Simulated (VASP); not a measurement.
# In3SbO4 (I-43m) in VASP: notebook

One crystal, In3SbO4, is run at these levels: PBE; tasks: relaxation of cell and atoms.

Everything below comes from runs of VASP 6.6.1. Logs are shortened: lines on timing, memory, paths and dates and some standing lists are left out, and cuts for length are marked.

## (1) The structure

The structure is cubic, space group I-43m (No. 217). The conventional cell has a = 6.480 Å, b = 6.480 Å, c = 6.480 Å, α = 90.00°, β = 90.00°, γ = 90.00°. In (site symmetry -42m) has 4 O at 2.65 Å as nearest neighbours. Sb (site symmetry -43m) has 4 O at 1.90 Å as nearest neighbours. O (site symmetry 3m) has 1 Sb at 1.90 Å as nearest neighbours.

The cell was built by a generator and needn't be a form met in nature.

## (2) Relaxation of cell and atoms, PBE

Input file INCAR:

```
SYSTEM = In3SbO4
ALGO = Fast
EDIFF = 1E-4
EDIFFG = -0.08
ENCUT = 520
GGA = PE
IBRION = 2
ISIF = 3
ISMEAR = 0
LASPH = .TRUE.
LCHARG = .FALSE.
LREAL = .FALSE.
LWAVE = .FALSE.
NELM = 60
NSW = 24
PREC = Normal
SIGMA = 0.15
```

Input file KPOINTS:

```
k-points
0
G
  3 3 3
  0 0 0
```

Input file POSCAR:

```
In3SbO4
1.0
   -3.2400000000      3.2400000000      3.2400000000
    3.2400000000     -3.2400000000      3.2400000000
    3.2400000000      3.2400000000     -3.2400000000
In Sb O
3 1 4
Direct
    0.5000000000      0.5000000000      0.0000000000
    0.0000000000      0.5000000000      0.5000000000
    0.5000000000      0.0000000000      0.5000000000
    0.0000000000      0.0000000000      0.0000000000
    0.3380000000      0.3380000000      0.3380000000
    0.0000000000      0.0000000000      0.6620000000
    0.6620000000      0.0000000000      0.0000000000
    0.0000000000      0.6620000000      0.0000000000
```

Potentials or basis: VASP PAW PBE potentials, release 64 (In_d, Sb, O).

The run is started by

```console
$ cat potpaw_PBE.64/In_d/POTCAR potpaw_PBE.64/Sb/POTCAR potpaw_PBE.64/O/POTCAR > POTCAR
$ mpirun -np 1 vasp_std > vasp.out
```

OUTCAR:

```text
SYSTEM = In3SbO4
   EDIFF = 1E-4
   EDIFFG = -0.08
   ENCUT = 520
   GGA = PE
   IBRION = 2
   ISIF = 3
   ISMEAR = 0
   LASPH = .TRUE.
   LREAL = .FALSE.
   NELM = 60
   NSW = 24
   PREC = Normal

 ion  position               nearest neighbor table
   1  0.500  0.500  0.000-   5 2.65   7 2.65   8 2.65   6 2.65   3 3.24   4 3.24   3 3.24   2 3.24
                             4 3.24   2 3.24
   2  0.000  0.500  0.500-   5 2.65   6 2.65   8 2.65   7 2.65   3 3.24   4 3.24   4 3.24   1 3.24
                             1 3.24   3 3.24
   3  0.500  0.000  0.500-   5 2.65   6 2.65   7 2.65   8 2.65   2 3.24   4 3.24   1 3.24   4 3.24
                             1 3.24   2 3.24
   4  0.000  0.000  0.000-   5 1.90   6 1.90   7 1.90   8 1.90   2 3.24   3 3.24   1 3.24   2 3.24
                             3 3.24   1 3.24
   5  0.338  0.338  0.338-   4 1.90   2 2.65   3 2.65   1 2.65
   6  0.000  0.000  0.662-   4 1.90   1 2.65   2 2.65   3 2.65
   7  0.662  0.000  0.000-   4 1.90   2 2.65   3 2.65   1 2.65
   8  0.000  0.662  0.000-   4 1.90   3 2.65   2 2.65   1 2.65

  LATTYP: Found a body centered cubic cell.
 ALAT       =     6.4800000000

  Lattice vectors:

 A1 = (  -3.2400000000,   3.2400000000,   3.2400000000)
 A2 = (   3.2400000000,  -3.2400000000,   3.2400000000)
 A3 = (   3.2400000000,   3.2400000000,  -3.2400000000)

Analysis of symmetry for initial positions (statically):
=====================================================================
 Subroutine PRICEL returns:
 Original cell was already a primitive cell.

 Routine SETGRP: Setting up the symmetry group for a
 body centered cubic supercell.

 Subroutine GETGRP returns: Found 24 space group operations
 (whereof 24 operations were pure point group operations)
 out of a pool of 48 trial point group operations.

The static configuration has the point symmetry T_d .

Analysis of symmetry for dynamics (positions and initial velocities):
=====================================================================
 Subroutine PRICEL returns:
 Original cell was already a primitive cell.

 Routine SETGRP: Setting up the symmetry group for a
 body centered cubic supercell.

 Subroutine GETGRP returns: Found 24 space group operations
 (whereof 24 operations were pure point group operations)
 out of a pool of 48 trial point group operations.

The dynamic configuration has the point symmetry T_d .

 Subroutine INISYM returns: Found 24 space group operations
 (whereof 24 operations are pure point group operations),
 and found     1 'primitive' translations

----------------------------------------------------------------------------------------

                                     Primitive cell

  volume of cell :     136.0489

  direct lattice vectors                    reciprocal lattice vectors
    -3.240000000  3.240000000  3.240000000     0.000000000  0.154320988  0.154320988
[... 69 lines left out ...]
   ISTART =      0    job   : 0-new  1-cont  2-samecut
   ICHARG =      2    charge: 1-file 2-atom 10-const
   ISPIN  =      1    spin polarized calculation?
   LNONCOLLINEAR =      F non collinear calculations
   LSORBIT =      F    spin-orbit coupling
   LASPH  =      T    aspherical Exc in radial PAW
   ENCUT  =  520.0 eV  38.22 Ry    6.18 a.u.  10.43 10.43 10.43*2*pi/ulx,y,z
   NELM   =     60;   NELMIN=  2; NELMDL= -5     # of ELM steps
   EDIFF  = 0.1E-03   stopping-criterion for ELM
   LREAL  =      F    real-space projection
   EDIFFG = -.8E-01   stopping-criterion for IOM
   NSW    =     24    number of steps for IOM
   IBRION =      2    ionic relax: 0-MD 1-quasi-New 2-CG
   NFREE  =      1    steps in history (QN), initial steepest desc. (CG)
   ISIF   =      3    stress and relaxation
   ISYM   =      2    0-nonsym 1-usesym 2-fastsym
   POTIM  = 0.5000    time-step for ionic-motion
   TEBEG  =    0.0;   TEEND  =   0.0 temperature during run
   PSTRESS=    0.0 pullay stress
   NELECT =      68.0000    total number of electrons
   NUPDOWN=      -1.0000    fix difference up-down
   EMIN   =  10.00;   EMAX   =-10.00  energy-range for DOS
   EFERMI =   0.00;   METHOD = LEGACY
   ISMEAR =     0;   SIGMA  =   0.15  broadening in eV -4-tet -1-fermi 0-gaus
   EFERMI_NEDOS =   21; number of points for ismear=-14 and -15
   IALGO  =     68    algorithm
   IMIX   =      4    mixing-type and parameters
     AMIX     =   0.40;   BMIX     =  1.00
     AMIX_MAG =   1.60;   BMIX_MAG =  1.00
  volume/ion in A,a.u.               =      17.01       114.76
  Fermi-wavevector in a.u.,A,eV,Ry     =   1.299210  2.455152 22.965919  1.687947
  Thomas-Fermi vector in A             =   2.430489
   LORBIT       =      0    0 simple, 1 ext, 2 COOP (PROOUT), +10 PAW based schemes
   GGA     = PE    functional components
   LHFCALC =     F    Hartree Fock is set to
   AEXX    =    0.0000 exact exchange contribution
   IVDW    =     0    specifies the selected vdW correction
   LEPSILON=     F    determine dielectric tensor
   LRPA    =     F    only Hartree local field effects (RPA)
 conjugate gradient relaxation of ions
 non-spin polarized calculation
 RMM-DIIS sequential band-by-band and
 Gauss-broadening in eV      SIGMA  =   0.15
  energy-cutoff  :      520.00
  volume of cell :      136.05
 maximum number of plane-waves:      3680
   NGX = 21   NGY = 21   NGZ = 21

--------------------------------------- Ionic step        1  -------------------------------------------

 number of electron      68.0000059 magnetization

 Free energy of the ion-electron system (eV)
  ---------------------------------------------------
  ext. energy  EPLUGINS =         0.00000000
  ---------------------------------------------------
  free energy    TOTEN  =       -37.14547810 eV

  energy without entropy =      -37.14547800  energy(sigma->0) =      -37.14547805

 E-fermi :   6.8225     XC(G=0): -10.2767

 val. band max:        6.2861258066   @ k =  -0.3333   0.3333   0.3333
 cond. band min:       7.3726682122   @ k =  -0.3333   0.3333   0.3333
 fundamental gap:      1.0865424056
 Fermi energy:         6.8224763016

 k-point     1 :       0.0000    0.0000    0.0000
  band No.  band energies     occupation
      1     -13.4942      2.00000
      2     -11.9610      2.00000
      3     -11.9610      2.00000
      4     -11.9610      2.00000
      5      -7.7906      2.00000
      6      -7.7906      2.00000
[... 454 lines left out ...]
--------------------------------------- Ionic step        8  -------------------------------------------

 number of electron      68.0000148 magnetization

 Free energy of the ion-electron system (eV)
  ---------------------------------------------------
  ext. energy  EPLUGINS =         0.00000000
  ---------------------------------------------------
  free energy    TOTEN  =       -37.75664023 eV

  energy without entropy =      -37.75664023  energy(sigma->0) =      -37.75664023

 E-fermi :   4.7893     XC(G=0):  -9.4110

 val. band max:        4.0600568522   @ k =  -0.3333   0.3333   0.3333
 cond. band min:       5.5258318521   @ k =  -0.3333   0.3333   0.3333
 fundamental gap:      1.4657750000
 Fermi energy:         4.7893433415

 k-point     1 :       0.0000    0.0000    0.0000
  band No.  band energies     occupation
      1     -14.4743      2.00000
      2     -13.1188      2.00000
      3     -13.1188      2.00000
      4     -13.1188      2.00000
      5      -9.6034      2.00000
      6      -9.6034      2.00000
[... 196 lines left out ...]
  FREE ENERGIE OF THE ION-ELECTRON SYSTEM (eV)
  ---------------------------------------------------
  free  energy   TOTEN  =       -37.7566402292 eV

  energy  without entropy=      -37.7566402292  energy(sigma->0) =      -37.75664023

 reached required accuracy - stopping structural energy minimisation
```

It took 2.1 min on 1 thread of Intel Xeon Platinum 8259CL at 2.50GHz (Skylake/Cascade Lake), shared host; peak memory 0.2 GiB.

Results:

- Free energy: -37.7566 eV
- Relaxed volume: 20.11 Å³/atom
- Relaxed cell: a = 5.935 Å, b = 5.935 Å, c = 5.935 Å, α = 109.47°, β = 109.47°, γ = 109.47°
- Space group after relaxing (to 0.05 Å): I-43m (No. 217)
- Energy gained by relaxing: 76.4 meV/atom
- Ionic steps: 8
- Pressure after relaxing: 0.2 GPa
- Largest force after relaxing: 0.051 eV/Å
- Band gap on the k mesh: 1.47 eV, direct

Forces on the atoms (eV/Å):
```
In   0.000  0.000  0.000
In   0.000  0.000  0.000
In   0.000  0.000  0.000
Sb   0.000  0.000  0.000
O    0.030  0.030  0.030
O   -0.030 -0.030  0.030
O    0.030 -0.030 -0.030
O   -0.030  0.030 -0.030
```

Step by step:
```
step  energy change (eV)  largest force (eV/Å)  pressure (GPa)  volume (Å³)
   1              0.0000                0.4100           10.10       136.05
   2             -0.1942                1.9375           -4.07       158.27
   3             -0.3630                1.1306            1.17       148.42
   4             -0.3615                1.2145            0.26       149.30
   5             -0.3624                1.1792            0.46       148.92
   6             -0.5469                0.6204            0.02       154.70
   7             -0.6087                0.0978            0.19       159.54
   8             -0.6112                0.0514            0.22       160.90
```

Final structure:
```
In Sb O
1.0
    -3.42634    3.42634    3.42634
     3.42634   -3.42634    3.42634
     3.42634    3.42634   -3.42634
In Sb O
3 1 4
Cartesian
  3.4263 3.4263 0.0000
  0.0000 3.4263 3.4263
  0.0000 3.4263 0.0000
  0.0000 6.8527 0.0000
  1.1075 1.1075 1.1075
  2.3189 2.3189 4.5338
  -2.3189 2.3189 2.3189
  2.3189 -2.3189 2.3189
```

Caveat: the k mesh is coarse (spacing up to 0.46 Å⁻¹), so the values aren't converged; the volume moved by over 15 % at a fixed basis, so the end points are rough; spin-orbit coupling is left out, which moves the levels of the heavy elements; an odd mesh through Γ misses points on the zone boundary, where band edges often lie; the relaxation stopped at a loose force limit of 0.08 eV/Å, so its end isn't a converged minimum.

## (3) Relaxation of cell and atoms, PBE

This run uses another cell than the first one, of 18.39 Å³/atom, 1.081 times its volume.

INCAR is that of step 2.

KPOINTS is that of step 2.

Input file POSCAR:

```
In3SbO4
1.0
   -3.3256411600      3.3256411600      3.3256411600
    3.3256411600     -3.3256411600      3.3256411600
    3.3256411600      3.3256411600     -3.3256411600
In Sb O
3 1 4
Direct
    0.0000000000      0.5000000000      0.5000000000
    0.5000000000      0.0000000000      0.5000000000
    0.5000000000      0.5000000000      0.0000000000
    0.0000000000      0.0000000000      0.0000000000
    0.3339999900      0.3339999900      0.3339999900
    0.6660000100      0.0000000000      0.0000000000
    0.0000000000      0.0000000000      0.6660000100
    0.0000000000      0.6660000100      0.0000000000
```

Potentials or basis: VASP PAW PBE potentials, release 64 (In_d, Sb, O).

The run is started by

```console
$ cat potpaw_PBE.64/In_d/POTCAR potpaw_PBE.64/Sb/POTCAR potpaw_PBE.64/O/POTCAR > POTCAR
$ mpirun -np 1 vasp_std > vasp.out
```

Wall time 75 s (1 thread of Intel Xeon Platinum 8259CL at 2.50GHz (Skylake/Cascade Lake), shared host); peak memory 0.2 GiB.

The run converged. Its results:

| Property | Result |
| --- | --- |
| Free energy | -37.7801 eV |
| Relaxed volume | 20.10 Å³/atom |
| Relaxed cell | a = 5.934 Å, b = 5.934 Å, c = 5.934 Å, α = 109.47°, β = 109.47°, γ = 109.47° |
| Space group after relaxing (to 0.05 Å) | I-43m (No. 217) |
| Energy gained by relaxing | 22.4 meV/atom |
| Ionic steps | 5 |
| Pressure after relaxing | 0.5 GPa |
| Largest force after relaxing | 0.046 eV/Å |
| Band gap on the k mesh | 1.46 eV, direct |

Forces on the atoms (eV/Å):
```
In   0.000  0.000  0.000
In   0.000  0.000  0.000
In   0.000  0.000  0.000
Sb   0.000  0.000  0.000
O    0.027  0.027  0.027
O    0.027 -0.027 -0.027
O   -0.027 -0.027  0.027
O   -0.027  0.027 -0.027
```

The path:
| step | energy change (eV) | largest force (eV/Å) | pressure (GPa) | volume (Å³) |
| --- | --- | --- | --- | --- |
| 1 | 0.0000 | 0.2157 | 3.66 | 147.12 |
| 2 | -0.0996 | 0.8100 | -0.66 | 156.26 |
| 3 | -0.0996 | 0.7909 | -0.45 | 155.99 |
| 4 | -0.1762 | 0.1024 | 0.22 | 160.00 |
| 5 | -0.1789 | 0.0460 | 0.47 | 160.84 |

Final structure:
```cif
data_structure
_symmetry_space_group_name_H-M 'P 1'
_symmetry_Int_Tables_number 1
_cell_length_a 5.9338
_cell_length_b 5.9338
_cell_length_c 5.9338
_cell_angle_alpha 109.471
_cell_angle_beta 109.471
_cell_angle_gamma 109.471
_cell_volume 160.84
loop_
_atom_site_label
_atom_site_type_symbol
_atom_site_fract_x
_atom_site_fract_y
_atom_site_fract_z
_atom_site_occupancy
In1 In 0.00000 0.50000 0.50000 1
In2 In 0.50000 0.00000 0.50000 1
In3 In 0.50000 0.50000 0.00000 1
Sb1 Sb 0.00000 0.00000 0.00000 1
O1 O 0.32330 0.32330 0.32330 1
O2 O 0.67670 0.00000 0.00000 1
O3 O 0.00000 0.00000 0.67670 1
O4 O 0.00000 0.67670 0.00000 1
```

Levels at points of the mesh, in eV from the valence-band top:
```csv
k point,band 31,band 32,band 33,band 34,band 35,band 36,band 37,band 38
"(0.00, 0.00, 0.00)",-2.16,-2.16,-0.08,-0.08,2.56,2.56,2.56,2.92
```

Caveat: the k mesh is coarse (spacing up to 0.45 Å⁻¹), so the values aren't converged; spin-orbit coupling is left out, which moves the levels of the heavy elements; an odd mesh through Γ misses points on the zone boundary, where band edges often lie; the relaxation stopped at a loose force limit of 0.08 eV/Å, so its end isn't a converged minimum.
